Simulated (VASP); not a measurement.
# LiTeO3 (Pm-3m) in VASP: a series of runs

Runs on LiTeO3. Level: PBEsol. Tasks: single point.

Program: VASP 6.6.1. These are calculated values, not measurements. Logs are shortened: lines on timing, memory, paths and dates and some standing lists are left out, and cuts for length are marked.

## Step 1: Starting point

Symmetry: Pm-3m, No. 221, cubic system. The conventional cell has a = 4.002 Å, b = 4.002 Å, c = 4.002 Å, α = 90.00°, β = 90.00°, γ = 90.00°. Li (site symmetry m-3m) has 12 O at 2.83 Å as nearest neighbours. Te (site symmetry m-3m) has 6 O at 2.00 Å as nearest neighbours. Around O (site symmetry 4/mmm) lie 2 Te at 2.00 Å.

The cell was built by a generator and needn't be a form met in nature.

## Step 2: Single point, PBEsol

File INCAR:

```
SYSTEM = LiTeO3
PREC = Accurate ; ENCUT = 520
EDIFF = 1E-6 ; ISMEAR = 1
SIGMA = 0.05 ; LREAL = .False.
LASPH = .True. ; NELM = 80
ALGO = Normal ; ISIF = 2
LWAVE = .False. ; LCHARG = .False.
GGA = PS ; NBANDS = 22
```

File KPOINTS:

```
regular mesh
0
Gamma
  5 5 5
  0 0 0
```

File POSCAR:

```
LiTeO3
1.0
    4.0018239970      0.0000000000      0.0000000000
    0.0000000000      4.0018239970      0.0000000000
    0.0000000000      0.0000000000      4.0018239970
Li Te O
1 1 3
Direct
    0.0000000000      0.0000000000      0.0000000000
    0.5000000000      0.5000000000      0.5000000000
    0.5000000000      0.5000000000      0.0000000000
    0.0000000000      0.5000000000      0.5000000000
    0.5000000000      0.0000000000      0.5000000000
```

Potentials or basis: VASP PAW PBE potentials, release 64 (Li_sv, Te, O).

On the command line:

```sh
> cat potpaw_PBE.64/Li_sv/POTCAR potpaw_PBE.64/Te/POTCAR potpaw_PBE.64/O/POTCAR > POTCAR
> mpirun -np 1 vasp_std > vasp.out
```

OUTCAR:

```text
SYSTEM = LiTeO3
   PREC = Accurate
   ENCUT = 520
   EDIFF = 1E-6
   ISMEAR = 1
   LREAL = .False.
   LASPH = .True.
   NELM = 80
   ISIF = 2
   GGA = PS

 ion  position               nearest neighbor table
   1  0.000  0.000  0.000-
   2  0.500  0.500  0.500-   3 2.00   4 2.00   5 2.00   3 2.00   5 2.00   4 2.00
   3  0.500  0.500  0.000-   2 2.00   2 2.00
   4  0.000  0.500  0.500-   2 2.00   2 2.00
   5  0.500  0.000  0.500-   2 2.00   2 2.00

  LATTYP: Found a simple cubic cell.
 ALAT       =     4.0018239970

  Lattice vectors:

 A1 = (   4.0018239970,   0.0000000000,   0.0000000000)
 A2 = (   0.0000000000,   4.0018239970,   0.0000000000)
 A3 = (   0.0000000000,   0.0000000000,   4.0018239970)

Analysis of symmetry for initial positions (statically):
=====================================================================
 Subroutine PRICEL returns:
 Original cell was already a primitive cell.

 Routine SETGRP: Setting up the symmetry group for a
 simple cubic supercell.

 Subroutine GETGRP returns: Found 48 space group operations
 (whereof 48 operations were pure point group operations)
 out of a pool of 48 trial point group operations.

The static configuration has the point symmetry O_h .

Analysis of symmetry for dynamics (positions and initial velocities):
=====================================================================
 Subroutine PRICEL returns:
 Original cell was already a primitive cell.

 Routine SETGRP: Setting up the symmetry group for a
 simple cubic supercell.

 Subroutine GETGRP returns: Found 48 space group operations
 (whereof 48 operations were pure point group operations)
 out of a pool of 48 trial point group operations.

The dynamic configuration has the point symmetry O_h .

 Subroutine INISYM returns: Found 48 space group operations
 (whereof 48 operations are pure point group operations),
 and found     1 'primitive' translations

----------------------------------------------------------------------------------------

                                     Primitive cell

  volume of cell :      64.0876

  direct lattice vectors                    reciprocal lattice vectors
     4.001823997  0.000000000  0.000000000     0.249886052  0.000000000  0.000000000
     0.000000000  4.001823997  0.000000000     0.000000000  0.249886052  0.000000000
     0.000000000  0.000000000  4.001823997     0.000000000  0.000000000  0.249886052

  length of vectors
     4.001823997  4.001823997  4.001823997     0.249886052  0.249886052  0.249886052

  position of ions in fractional coordinates (direct lattice)
     0.000000000  0.000000000  0.000000000
     0.500000000  0.500000000  0.500000000
     0.500000000  0.500000000  0.000000000
     0.000000000  0.500000000  0.500000000
     0.500000000  0.000000000  0.500000000

  ion indices of the primitive-cell ions
   primitive index   ion index
                 1           1
                 2           2
                 3           3
                 4           4
                 5           5

----------------------------------------------------------------------------------------

 KPOINTS: regular mesh

Automatic generation of k-mesh.
 Grid dimensions read from file:
 generate k-points for:    5    5    5

 Generating k-lattice:

  Cartesian coordinates                     Fractional coordinates (reciprocal lattice)
     0.049977210  0.000000000  0.000000000     0.200000000  0.000000000  0.000000000
     0.000000000  0.049977210  0.000000000     0.000000000  0.200000000  0.000000000
     0.000000000  0.000000000  0.049977210     0.000000000  0.000000000  0.200000000

  Length of vectors
     0.049977210  0.049977210  0.049977210

  Shift w.r.t. Gamma in fractional coordinates (k-lattice)
     0.000000000  0.000000000  0.000000000

 Subroutine IBZKPT returns following result:
 ===========================================

 Found     10 irreducible k-points:

 Following reciprocal coordinates:
            Coordinates               Weight
  0.000000  0.000000  0.000000      1.000000
  0.200000  0.000000  0.000000      6.000000
  0.400000  0.000000  0.000000      6.000000
  0.200000  0.200000  0.000000     12.000000
  0.400000  0.200000  0.000000     24.000000
  0.400000  0.400000  0.000000     12.000000
  0.200000  0.200000  0.200000      8.000000
  0.400000  0.200000  0.200000     24.000000
  0.400000  0.400000  0.200000     24.000000
  0.400000  0.400000  0.400000      8.000000
   k-points           NKPTS =     10   k-points in BZ     NKDIM =     10   number of bands    NBANDS=     22
   number of dos      NEDOS =    301   number of ions     NIONS =      5
   total plane-waves  NPLWV =  27000
   dimension x,y,z NGX =    30 NGY =   30 NGZ =   30
   dimension x,y,z NGXF=    60 NGYF=   60 NGZF=   60
   ions per type =               1   1   3
   NGX,Y,Z   is equivalent  to a cutoff of  12.46, 12.46, 12.46 a.u.
   NGXF,Y,Z  is equivalent  to a cutoff of  24.93, 24.93, 24.93 a.u.
 SYSTEM =  LiTeO3
   PREC   = accura    normal or accurate (medium, high low for compatibility)
   ISTART =      0    job   : 0-new  1-cont  2-samecut
   ICHARG =      2    charge: 1-file 2-atom 10-const
   ISPIN  =      1    spin polarized calculation?
   LNONCOLLINEAR =      F non collinear calculations
   LSORBIT =      F    spin-orbit coupling
   LASPH  =      T    aspherical Exc in radial PAW
   ENCUT  =  520.0 eV  38.22 Ry    6.18 a.u.   7.44  7.44  7.44*2*pi/ulx,y,z
   NELM   =     80;   NELMIN=  2; NELMDL= -5     # of ELM steps
   EDIFF  = 0.1E-05   stopping-criterion for ELM
   LREAL  =      F    real-space projection
   EDIFFG = 0.1E-04   stopping-criterion for IOM
   NSW    =      0    number of steps for IOM
   IBRION =     -1    ionic relax: 0-MD 1-quasi-New 2-CG
   NFREE  =      0    steps in history (QN), initial steepest desc. (CG)
   ISIF   =      2    stress and relaxation
   ISYM   =      2    0-nonsym 1-usesym 2-fastsym
   POTIM  = 0.5000    time-step for ionic-motion
   TEBEG  =    0.0;   TEEND  =   0.0 temperature during run
   PSTRESS=    0.0 pullay stress
   NELECT =      27.0000    total number of electrons
   NUPDOWN=      -1.0000    fix difference up-down
   EMIN   =  10.00;   EMAX   =-10.00  energy-range for DOS
   EFERMI =   0.00;   METHOD = LEGACY
   ISMEAR =     1;   SIGMA  =   0.05  broadening in eV -4-tet -1-fermi 0-gaus
   EFERMI_NEDOS =   21; number of points for ismear=-14 and -15
   IALGO  =     38    algorithm
   IMIX   =      4    mixing-type and parameters
     AMIX     =   0.40;   BMIX     =  1.00
     AMIX_MAG =   1.60;   BMIX_MAG =  1.00
  volume/ion in A,a.u.               =      12.82        86.50
  Fermi-wavevector in a.u.,A,eV,Ry     =   1.227264  2.319193 20.492791  1.506178
  Thomas-Fermi vector in A             =   2.362234
   LORBIT       =      0    0 simple, 1 ext, 2 COOP (PROOUT), +10 PAW based schemes
   GGA     = PS    functional components
   LHFCALC =     F    Hartree Fock is set to
   AEXX    =    0.0000 exact exchange contribution
   IVDW    =     0    specifies the selected vdW correction
   LEPSILON=     F    determine dielectric tensor
   LRPA    =     F    only Hartree local field effects (RPA)
 non-spin polarized calculation
 Methfessel and Paxton  Order N= 1 SIGMA  =   0.05
  energy-cutoff  :      520.00
  volume of cell :       64.09
 maximum number of plane-waves:      1749
 NGX is ok and might be reduce to    30
   NGX = 15   NGY = 15   NGZ = 15

 number of electron      26.9999971 magnetization

 Free energy of the ion-electron system (eV)
  ---------------------------------------------------
  ext. energy  EPLUGINS =         0.00000000
  ---------------------------------------------------
  free energy    TOTEN  =       -26.80607926 eV

  energy without entropy =      -26.80422921  energy(sigma->0) =      -26.80546257

 E-fermi :   5.2848     XC(G=0):  -9.8866

 val. band max:        5.0888666957   @ k =   0.4000   0.2000   0.0000
 cond. band min:       5.3018041314   @ k =   0.4000   0.2000   0.2000
 fundamental gap:      0.2129374357
 Fermi energy:         5.2847531047

 k-point     1 :       0.0000    0.0000    0.0000
  band No.  band energies     occupation
      1     -41.1447      2.00000
      2     -16.0771      2.00000
      3     -12.6506      2.00000
      4     -12.6506      2.00000
      5      -3.7134      2.00000
      6      -3.7134      2.00000
[... 14 lines left out ...]
     21      14.7216      0.00000
     22      14.8079      0.00000

 k-point     2 :       0.2000    0.0000    0.0000
  band No.  band energies     occupation
      1     -41.1447      2.00000
      2     -15.8901      2.00000
      3     -13.0036      2.00000
      4     -12.6435      2.00000
      5      -4.2506      2.00000
      6      -3.6224      2.00000
[... 14 lines left out ...]
     21      14.0331      0.00000
     22      14.9282      0.00000

 k-point     3 :       0.4000    0.0000    0.0000
  band No.  band energies     occupation
      1     -41.1445      2.00000
      2     -15.4569      2.00000
      3     -13.6958      2.00000
      4     -12.6323      2.00000
      5      -4.7228      2.00000
      6      -3.4646      2.00000
[... 14 lines left out ...]
     21      13.4417      0.00000
     22      15.3611      0.00000
[... 126 lines left out ...]
 k-point     9 :       0.4000    0.4000    0.2000
  band No.  band energies     occupation
      1     -41.1442      2.00000
      2     -14.5694      2.00000
      3     -13.7052      2.00000
      4     -13.5250      2.00000
      5      -8.1004      2.00000
      6      -1.6319      2.00000
[... 14 lines left out ...]
     21      13.1594      0.00000
     22      17.6216      0.00000

 k-point    10 :       0.4000    0.4000    0.4000
  band No.  band energies     occupation
      1     -41.1442      2.00000
      2     -14.1479      2.00000
      3     -13.6833      2.00000
      4     -13.6833      2.00000
      5      -9.3432      2.00000
      6       0.1106      2.00000
[... 14 lines left out ...]
     21      13.2215      0.00000
     22      18.6492      0.00000

------------------------ aborting loop because EDIFF is reached ----------------------------------------

  FORCE on cell =-STRESS in cart. coord.  units (eV):
  Direction    XX          YY          ZZ          XY          YZ          ZX
  --------------------------------------------------------------------------------------
  -------------------------------------------------------------------------------------
  Total        0.5463815      0.5463815      0.5463815      0.0000000     -0.0000000      0.0000000
  in kB       13.6594321     13.6594321     13.6594321      0.0000000     -0.0000000      0.0000000
  external PRESSURE =      13.6594321 kB  Pullay stress =       0.0000000 kB

 VOLUME and BASIS-vectors are now :
 -----------------------------------------------------------------------------
  energy-cutoff  :      520.00
  volume of cell :       64.09
      direct lattice vectors                 reciprocal lattice vectors
     4.001823997  0.000000000  0.000000000     0.249886052  0.000000000  0.000000000
     0.000000000  4.001823997  0.000000000     0.000000000  0.249886052  0.000000000
     0.000000000  0.000000000  4.001823997     0.000000000  0.000000000  0.249886052

 POSITION                                       TOTAL-FORCE (eV/Angst)
 -----------------------------------------------------------------------------------
      0.00000      0.00000      0.00000         0.000000      0.000000      0.000000
      2.00091      2.00091      2.00091         0.000000      0.000000      0.000000
      2.00091      2.00091      0.00000         0.000000      0.000000      0.000000
      0.00000      2.00091      2.00091         0.000000      0.000000      0.000000
      2.00091      0.00000      2.00091         0.000000      0.000000      0.000000
 -----------------------------------------------------------------------------------
    total drift:                                0.000000      0.000000     -0.000000

  FREE ENERGIE OF THE ION-ELECTRON SYSTEM (eV)
  ---------------------------------------------------
  free  energy   TOTEN  =       -26.8060792571 eV

  energy  without entropy=      -26.8042292074  energy(sigma->0) =      -26.80546257
```

It took 18 s on 1 thread of Intel Xeon Platinum 8375C at 2.90GHz (Ice Lake), shared host; peak memory 0.17 GiB.

What came out:

```
Free energy            : -26.8061 eV
Band gap on the k mesh : none (metal or under the smearing width)
```

Caveat: the cutoff is under 1.25 times the usual one of these potentials, so pressure, stress and relaxed cells hold a basis-set (Pulay) error; the PAW data sets were made with another functional, which shifts forces and pressure a little; an odd number of electrons without spin polarisation forces a metal; a magnetic or distorted state may lie lower. The run has no spin-orbit coupling, so splittings on Te are missing.

## Step 3: Single point, PBEsol

This run uses another cell than the first one, of 12.95 Å³/atom, 1.010 times its volume.

File INCAR:

```
SYSTEM = LiTeO3
PREC = Accurate
ENCUT = 520
EDIFF = 1E-7
ISMEAR = 1
SIGMA = 0.05
LREAL = .False.
LASPH = .True.
NELM = 100
ALGO = Normal
ISIF = 2
LWAVE = .False.
LCHARG = .False.
GGA = PS
NBANDS = 22
```

KPOINTS is that of step 2.

POSCAR, as its differences from that of step 2:

```diff
@@ -2,5 +2,5 @@
 1.0
-    4.0018239970      0.0000000000      0.0000000000
-    0.0000000000      4.0018239970      0.0000000000
-    0.0000000000      0.0000000000      4.0018239970
+    4.0152530373      0.0000000000      0.0000000000
+    0.0000000000      4.0152530373      0.0000000000
+    0.0000000000      0.0000000000      4.0152530373
 Li Te O
```

Potentials or basis: VASP PAW PBE potentials, release 64 (Li_sv, Te, O).

On the command line:

```sh
> cat potpaw_PBE.64/Li_sv/POTCAR potpaw_PBE.64/Te/POTCAR potpaw_PBE.64/O/POTCAR > POTCAR
> mpirun -np 1 vasp_std > vasp.out
```

Run time: 18 s. Hardware: 1 thread of Intel Xeon Platinum 8375C at 2.90GHz (Ice Lake), shared host; peak memory 0.17 GiB.

The run converged. Its results:

```
Free energy            : -26.8092 eV
Band gap on the k mesh : none (metal or under the smearing width)
```

Levels at points of the mesh, in eV from the Fermi level:
```
           k point  band 12  band 13  band 14  band 15  band 16  band 17
(0.00, 0.00, 0.00)    -2.70    -2.70    -2.70     3.01     8.69     8.69
```

Caveat: the cutoff is under 1.25 times the usual one of these potentials, so pressure, stress and relaxed cells hold a basis-set (Pulay) error; the PAW data sets were made with another functional, which shifts forces and pressure a little; an odd number of electrons without spin polarisation forces a metal; a magnetic or distorted state may lie lower.

(Continued in part 2 of 2.)
